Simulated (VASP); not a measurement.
# Rb2ClF (R-3m) in VASP: notebook

Runs on Rb2ClF. Level: PBE. Tasks: single point.

Program: VASP 6.6.1. These are calculated values, not measurements. Logs are shortened: lines on timing, memory, paths and dates and some standing lists are left out, and cuts for length are marked.

## (1) The cell of the first run

Symmetry: R-3m, No. 166, trigonal system. The conventional cell has a = 4.295 Å, b = 4.295 Å, c = 21.400 Å, α = 90.00°, β = 90.00°, γ = 120.00°. F (site symmetry -3m) has 6 Rb at 2.90 Å within 3.8 Å. Within 4.4 Å of Cl (site symmetry -3m) lie 6 Rb at 3.23 Å and 6 Cl at 4.30 Å and 6 F at 4.34 Å. Rb (site symmetry 3m) has 3 F at 2.90 Å and 3 Cl at 3.23 Å and 3 Rb at 3.89 Å within 3.9 Å.

## (2) Single point, PBE

File INCAR:

```
ALGO = Normal ; EDIFF = 1E-6
ENCUT = 600 ; GGA = PE
GGA_COMPAT = False ; ISIF = 2
ISMEAR = 0 ; LASPH = True
LCHARG = True ; LELF = True
LREAL = False ; LVHAR = True
LWAVE = False ; NBANDS = 24
NELM = 120 ; PREC = Accurate
SIGMA = 0.01
```

File KPOINTS:

```
k-points
0
Gamma
  4 4 4
```

File POSCAR:

```
Rb2ClF
1.0
    2.1475516511      1.2398895239      7.1333828171
   -2.1475516511      1.2398895239      7.1333828171
    0.0000000000     -2.4797790478      7.1333828171
F Cl Rb
1 1 2
Direct
    1.0000000000      0.0000000000      0.0000000000
    0.5000000000      0.5000000000      0.5000000000
    0.2633912842      0.2633912842      0.2633912842
    0.7366087158      0.7366087158      0.7366087158
```

Potentials or basis: VASP PAW PBE potentials, release 64 (F, Cl, Rb_sv).

Launch:

```
$ cat potpaw_PBE.64/F/POTCAR potpaw_PBE.64/Cl/POTCAR potpaw_PBE.64/Rb_sv/POTCAR > POTCAR
$ mpirun -np 1 vasp_std > vasp.out
```

OUTCAR:

```text
EDIFF = 1E-6
   ENCUT = 600
   GGA = PE
   ISIF = 2
   ISMEAR = 0
   LASPH = True
   LREAL = False
   NELM = 120
   PREC = Accurate

 ion  position               nearest neighbor table
   1  0.000  0.000  0.000-   4 2.90   4 2.90   3 2.90   3 2.90   4 2.90   3 2.90
   2  0.500  0.500  0.500-   3 3.23   3 3.23   4 3.23   4 3.23   3 3.23   4 3.23
   3  0.263  0.263  0.263-   1 2.90   1 2.90   1 2.90   2 3.23   2 3.23   2 3.23   4 3.89   4 3.89
                             4 3.89   4 4.83   4 4.83   4 4.83   4 5.79   4 5.79   4 5.79
   4  0.737  0.737  0.737-   1 2.90   1 2.90   1 2.90   2 3.23   2 3.23   2 3.23   3 3.89   3 3.89
                             3 3.89   3 4.83   3 4.83   3 4.83   3 5.79   3 5.79   3 5.79

  LATTYP: Found a trigonal (rhomboedric) cell.
 ALAT       =     7.5521158983
 COS(alpha) =     0.8382739650

  Lattice vectors:

 A1 = (   2.1475516511,   1.2398895239,   7.1333828171)
 A2 = (  -2.1475516511,   1.2398895239,   7.1333828171)
 A3 = (   0.0000000000,  -2.4797790478,   7.1333828171)

Analysis of symmetry for initial positions (statically):
=====================================================================
 Subroutine PRICEL returns:
 Original cell was already a primitive cell.

 Routine SETGRP: Setting up the symmetry group for a
 trigonal (rhombohedral) supercell.

 Subroutine GETGRP returns: Found 12 space group operations
 (whereof 12 operations were pure point group operations)
 out of a pool of 12 trial point group operations.

The static configuration has the point symmetry D_3d.

Analysis of symmetry for dynamics (positions and initial velocities):
=====================================================================
 Subroutine PRICEL returns:
 Original cell was already a primitive cell.

 Routine SETGRP: Setting up the symmetry group for a
 trigonal (rhombohedral) supercell.

 Subroutine GETGRP returns: Found 12 space group operations
 (whereof 12 operations were pure point group operations)
 out of a pool of 12 trial point group operations.

The dynamic configuration has the point symmetry D_3d.

 Subroutine INISYM returns: Found 12 space group operations
 (whereof 12 operations are pure point group operations),
 and found     1 'primitive' translations

----------------------------------------------------------------------------------------

                                     Primitive cell

  volume of cell :     113.9655

  direct lattice vectors                    reciprocal lattice vectors
     2.147551651  1.239889524  7.133382817     0.232823271  0.134420578  0.046728648
    -2.147551651  1.239889524  7.133382817    -0.232823271  0.134420578  0.046728648
     0.000000000 -2.479779048  7.133382817     0.000000000 -0.268841156  0.046728648

  length of vectors
     7.552115898  7.552115898  7.552115898     0.272872010  0.272872010  0.272872010

  position of ions in fractional coordinates (direct lattice)
     0.000000000  0.000000000  0.000000000
     0.500000000  0.500000000  0.500000000
     0.263391284  0.263391284  0.263391284
     0.736608716  0.736608716  0.736608716

  ion indices of the primitive-cell ions
   primitive index   ion index
                 1           1
                 2           2
                 3           3
                 4           4

----------------------------------------------------------------------------------------

 KPOINTS: k-points

Automatic generation of k-mesh.
 Grid dimensions read from file:
 generate k-points for:    4    4    4

 Generating k-lattice:

  Cartesian coordinates                     Fractional coordinates (reciprocal lattice)
     0.058205818  0.033605145  0.011682162     0.250000000 -0.000000000  0.000000000
    -0.058205818  0.033605145  0.011682162    -0.000000000  0.250000000  0.000000000
     0.000000000 -0.067210289  0.011682162     0.000000000  0.000000000  0.250000000

  Length of vectors
     0.068218003  0.068218003  0.068218003

  Shift w.r.t. Gamma in fractional coordinates (k-lattice)
     0.000000000  0.000000000  0.000000000

 Subroutine IBZKPT returns following result:
 ===========================================

 Found     13 irreducible k-points:

 Following reciprocal coordinates:
            Coordinates               Weight
  0.000000  0.000000  0.000000      1.000000
  0.250000 -0.000000  0.000000      6.000000
  0.500000 -0.000000  0.000000      3.000000
  0.250000  0.250000  0.000000      6.000000
  0.500000  0.250000  0.000000     12.000000
 -0.250000  0.250000  0.000000      6.000000
  0.500000  0.500000  0.000000      3.000000
  0.250000  0.250000  0.250000      2.000000
  0.500000  0.250000  0.250000      6.000000
 -0.250000  0.250000  0.250000      6.000000
  0.500000  0.500000  0.250000      6.000000
 -0.250000  0.500000  0.250000      6.000000
  0.500000  0.500000  0.500000      1.000000
   k-points           NKPTS =     13   k-points in BZ     NKDIM =     13   number of bands    NBANDS=     24
   number of dos      NEDOS =    301   number of ions     NIONS =      4
   total plane-waves  NPLWV = 216000
   dimension x,y,z NGX =    60 NGY =   60 NGZ =   60
   dimension x,y,z NGXF=   120 NGYF=  120 NGZF=  120
   ions per type =               1   1   2
   NGX,Y,Z   is equivalent  to a cutoff of  13.21, 13.21, 13.21 a.u.
   NGXF,Y,Z  is equivalent  to a cutoff of  26.42, 26.42, 26.42 a.u.
 SYSTEM =  unknown system
   PREC   = accura    normal or accurate (medium, high low for compatibility)
   ISTART =      0    job   : 0-new  1-cont  2-samecut
   ICHARG =      2    charge: 1-file 2-atom 10-const
   ISPIN  =      1    spin polarized calculation?
   LNONCOLLINEAR =      F non collinear calculations
   LSORBIT =      F    spin-orbit coupling
   LASPH  =      T    aspherical Exc in radial PAW
   ENCUT  =  600.0 eV  44.10 Ry    6.64 a.u.  15.08 15.08 15.08*2*pi/ulx,y,z
   NELM   =    120;   NELMIN=  2; NELMDL= -5     # of ELM steps
   EDIFF  = 0.1E-05   stopping-criterion for ELM
   LREAL  =      F    real-space projection
   EDIFFG = 0.1E-04   stopping-criterion for IOM
   NSW    =      0    number of steps for IOM
   IBRION =     -1    ionic relax: 0-MD 1-quasi-New 2-CG
   NFREE  =      0    steps in history (QN), initial steepest desc. (CG)
   ISIF   =      2    stress and relaxation
   ISYM   =      2    0-nonsym 1-usesym 2-fastsym
   POTIM  = 0.5000    time-step for ionic-motion
   TEBEG  =    0.0;   TEEND  =   0.0 temperature during run
   PSTRESS=    0.0 pullay stress
   NELECT =      32.0000    total number of electrons
   NUPDOWN=      -1.0000    fix difference up-down
   EMIN   =  10.00;   EMAX   =-10.00  energy-range for DOS
   EFERMI =   0.00;   METHOD = LEGACY
   ISMEAR =     0;   SIGMA  =   0.01  broadening in eV -4-tet -1-fermi 0-gaus
   EFERMI_NEDOS =   21; number of points for ismear=-14 and -15
   IALGO  =     38    algorithm
   IMIX   =      4    mixing-type and parameters
     AMIX     =   0.40;   BMIX     =  1.00
     AMIX_MAG =   1.60;   BMIX_MAG =  1.00
  volume/ion in A,a.u.               =      28.49       192.27
  Fermi-wavevector in a.u.,A,eV,Ry     =   1.072014  2.025812 15.635999  1.149214
  Thomas-Fermi vector in A             =   2.207771
   LORBIT       =      0    0 simple, 1 ext, 2 COOP (PROOUT), +10 PAW based schemes
   GGA     = PE    functional components
   LHFCALC =     F    Hartree Fock is set to
   AEXX    =    0.0000 exact exchange contribution
   IVDW    =     0    specifies the selected vdW correction
   LEPSILON=     F    determine dielectric tensor
   LRPA    =     F    only Hartree local field effects (RPA)
 non-spin polarized calculation
 Gauss-broadening in eV      SIGMA  =   0.01
  energy-cutoff  :      600.00
  volume of cell :      113.97
 maximum number of plane-waves:      3839
   NGX = 31   NGY = 31   NGZ = 31

 number of electron      32.0000002 magnetization

 Free energy of the ion-electron system (eV)
  ---------------------------------------------------
  ext. energy  EPLUGINS =         0.00000000
  ---------------------------------------------------
  free energy    TOTEN  =       -14.59014188 eV

  energy without entropy =      -14.59014188  energy(sigma->0) =      -14.59014188

 E-fermi :  -1.5381     XC(G=0):  -7.8021

 val. band max:       -1.6371047830   @ k =   0.0000   0.0000   0.0000
 cond. band min:       3.2441229749   @ k =   0.0000   0.0000   0.0000
 fundamental gap:      4.8812277579
 Fermi energy:        -1.5381156881

 k-point     1 :       0.0000    0.0000    0.0000
  band No.  band energies     occupation
      1     -25.7121      2.00000
      2     -25.6328      2.00000
      3     -20.9785      2.00000
      4     -13.8047      2.00000
      5      -9.8456      2.00000
      6      -9.6810      2.00000
[... 16 lines left out ...]
     23       8.1641      0.00000
     24       8.1641      0.00000

 k-point     2 :       0.2500   -0.0000    0.0000
  band No.  band energies     occupation
      1     -25.6843      2.00000
      2     -25.6287      2.00000
      3     -20.9924      2.00000
      4     -13.7609      2.00000
      5      -9.9832      2.00000
      6      -9.8808      2.00000
[... 16 lines left out ...]
     23       7.9379      0.00000
     24       8.4929      0.00000

 k-point     3 :       0.5000   -0.0000    0.0000
  band No.  band energies     occupation
      1     -25.6487      2.00000
      2     -25.6321      2.00000
      3     -21.0066      2.00000
      4     -13.7182      2.00000
      5     -10.0449      2.00000
      6      -9.9969      2.00000
[... 16 lines left out ...]
     23       8.3153      0.00000
     24       9.1281      0.00000

 k-point     4 :       0.2500    0.2500    0.0000
  band No.  band energies     occupation
      1     -25.6837      2.00000
      2     -25.6293      2.00000
      3     -20.9924      2.00000
      4     -13.7615      2.00000
      5      -9.9749      2.00000
      6      -9.8803      2.00000
[... 16 lines left out ...]
     23       8.1126      0.00000
     24       8.5328      0.00000

 k-point     5 :       0.5000    0.2500    0.0000
  band No.  band energies     occupation
      1     -25.6511      2.00000
      2     -25.6297      2.00000
      3     -21.0066      2.00000
      4     -13.7188      2.00000
      5     -10.0442      2.00000
      6      -9.9666      2.00000
[... 16 lines left out ...]
     23       8.7699      0.00000
     24       9.2424      0.00000

 k-point     6 :      -0.2500    0.2500    0.0000
  band No.  band energies     occupation
      1     -25.6519      2.00000
      2     -25.6289      2.00000
      3     -21.0065      2.00000
      4     -13.7170      2.00000
      5     -10.0439      2.00000
      6     -10.0298      2.00000
[... 16 lines left out ...]
     23       8.3965      0.00000
     24       8.8724      0.00000

 k-point     7 :       0.5000    0.5000    0.0000
  band No.  band energies     occupation
      1     -25.6500      2.00000
      2     -25.6307      2.00000
      3     -21.0066      2.00000
      4     -13.7201      2.00000
      5     -10.1505      2.00000
      6      -9.8580      2.00000
[... 16 lines left out ...]
     23       8.9642      0.00000
     24       9.0498      0.00000

 k-point     8 :       0.2500    0.2500    0.2500
  band No.  band energies     occupation
      1     -25.7093      2.00000
      2     -25.6357      2.00000
      3     -20.9784      2.00000
      4     -13.8032      2.00000
      5      -9.9084      2.00000
      6      -9.6809      2.00000
[... 16 lines left out ...]
     23       7.9970      0.00000
     24       7.9970      0.00000

 k-point     9 :       0.5000    0.2500    0.2500
  band No.  band energies     occupation
      1     -25.6814      2.00000
      2     -25.6316      2.00000
      3     -20.9924      2.00000
      4     -13.7620      2.00000
      5      -9.9611      2.00000
      6      -9.8380      2.00000
[... 16 lines left out ...]
     23       8.2227      0.00000
     24       8.4151      0.00000

 k-point    10 :      -0.2500    0.2500    0.2500
  band No.  band energies     occupation
      1     -25.6494      2.00000
      2     -25.6314      2.00000
      3     -21.0066      2.00000
      4     -13.7192      2.00000
      5     -10.1095      2.00000
      6      -9.9354      2.00000
[... 16 lines left out ...]
     23       8.6556      0.00000
     24       9.1343      0.00000

 k-point    11 :       0.5000    0.5000    0.2500
  band No.  band energies     occupation
      1     -25.6808      2.00000
      2     -25.6322      2.00000
      3     -20.9924      2.00000
      4     -13.7626      2.00000
      5      -9.9583      2.00000
      6      -9.8080      2.00000
[... 16 lines left out ...]
     23       8.3464      0.00000
     24       8.5420      0.00000

 k-point    12 :      -0.2500    0.5000    0.2500
  band No.  band energies     occupation
      1     -25.6502      2.00000
      2     -25.6306      2.00000
      3     -21.0066      2.00000
      4     -13.7205      2.00000
      5     -10.0221      2.00000
      6      -9.9235      2.00000
[... 16 lines left out ...]
     23       8.8450      0.00000
     24       9.0445      0.00000

 k-point    13 :       0.5000    0.5000    0.5000
  band No.  band energies     occupation
      1     -25.7062      2.00000
      2     -25.6388      2.00000
      3     -20.9784      2.00000
      4     -13.8017      2.00000
      5      -9.9536      2.00000
      6      -9.6809      2.00000
[... 16 lines left out ...]
     23       7.5511      0.00000
     24       7.5720      0.00000

------------------------ aborting loop because EDIFF is reached ----------------------------------------

  FORCE on cell =-STRESS in cart. coord.  units (eV):
  Direction    XX          YY          ZZ          XY          YZ          ZX
  --------------------------------------------------------------------------------------
  -------------------------------------------------------------------------------------
  Total        0.7029825      0.7029825      0.6994318     -0.0000000     -0.0000000      0.0000000
  in kB        9.8828386      9.8828386      9.8329218     -0.0000000     -0.0000000      0.0000000
  external PRESSURE =       9.8661997 kB  Pullay stress =       0.0000000 kB

 VOLUME and BASIS-vectors are now :
 -----------------------------------------------------------------------------
  energy-cutoff  :      600.00
  volume of cell :      113.97
      direct lattice vectors                 reciprocal lattice vectors
     2.147551651  1.239889524  7.133382817     0.232823271  0.134420578  0.046728648
    -2.147551651  1.239889524  7.133382817    -0.232823271  0.134420578  0.046728648
     0.000000000 -2.479779048  7.133382817     0.000000000 -0.268841156  0.046728648

 POSITION                                       TOTAL-FORCE (eV/Angst)
 -----------------------------------------------------------------------------------
      0.00000      0.00000      0.00000         0.000000     -0.000000      0.000000
      0.00000      0.00000     10.70007         0.000000      0.000000      0.000000
      0.00000      0.00000      5.63661         0.000000     -0.000000     -0.092645
      0.00000      0.00000     15.76354         0.000000     -0.000000      0.092645
 -----------------------------------------------------------------------------------
    total drift:                               -0.000000     -0.000000     -0.000000

  FREE ENERGIE OF THE ION-ELECTRON SYSTEM (eV)
  ---------------------------------------------------
  free  energy   TOTEN  =       -14.5901418828 eV

  energy  without entropy=      -14.5901418828  energy(sigma->0) =      -14.59014188
```

Run time: 4.1 min. Hardware: 1 thread of Intel Xeon 8259CL, shared host; peak memory 0.49 GiB.

What came out:

```yaml
Free_energy: -14.5901 eV
Pressure: 1.0 GPa
Largest_force: 0.093 eV/Å
Band_gap_on_the_k_mesh: 4.88 eV
```

Forces in eV/Å, atoms in the order of the input:
```
F    0.000  0.000  0.000
Cl   0.000  0.000  0.000
Rb   0.000  0.000 -0.093
Rb   0.000  0.000  0.093
```

Caveat: the k points lie up to 0.43 Å⁻¹ apart.

[end of part 1 of 2]
